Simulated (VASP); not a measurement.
## MnSb (relaxed from the zinc blende structure, space group F-43m): computed properties

The numbers are results of r2SCAN meta-GGA, VASP's PBE PAW potentials (set 64) (plane waves; VASP 6.6.1), not measurements.

- space group = F-43m (216)
- cell = a = 6.193 Å, b = 6.193 Å, c = 6.193 Å, α = 90.00°, β = 90.00°, γ = 90.00°
- volume per atom = 29.69 Å³/atom
- band gap (over mesh and band path) = none (metal, semimetal or under 0.01 eV)
- cell moment = 4.00 μB
- density = 4.94 g/cm³

```
CELL_PARAMETERS angstrom
      0.00000     3.09665     3.09665
      3.09665     0.00000     3.09665
      3.09665     3.09665     0.00000
ATOMIC_POSITIONS crystal
  Mn 0.00000 0.00000 0.00000
  Sb 0.25000 0.25000 0.25000
```
Starting moments (μB, in the order of the record's atoms Mn Sb): 4.1 -0.3.

Unless said otherwise, spin-orbit coupling is left out, though it shifts the bands of the heavy elements here.

The structure was generated: MnSb was put into the zinc blende type (F-43m), which need not be its known phase. It was relaxed first, which changed the volume by -10 %. Symmetry was kept, so distortions that lower it aren't found.
